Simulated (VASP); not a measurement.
Here is the system:

```xyz
2
Lattice="0.0000 3.1858 3.1858 3.1858 0.0000 3.1858 3.1858 3.1858 0.0000" Properties=species:S:1:pos:R:3 pbc="T T T"
Sn    -0.0458     0.0688     0.0274
Te     3.2316     3.1170     3.1585
```

Computed with PBE GGA, VASP's PBE PAW potentials (set 64) (plane waves; VASP). Run with 300 eV cut-off, 6×6×6 Γ-centred mesh, Gaussian smearing of 0.20 eV, potentials Sn_d Te.

At this cut-off the stress carries a Pulay error, which pulls relaxed volumes low.

Question: Give the stress tensor in GPa (positive for a compressed cell).

Answer: 
```
 0.82  -0.13  -0.06
-0.13   1.12   0.08
-0.06   0.08   0.67
```
The pressure is its mean diagonal, 0.87 GPa.

The structure comes from a computed database's SnTe entry; how it stands against other phases isn't given here. The cell was not relaxed at this level, atoms are displaced from their ideal sites.
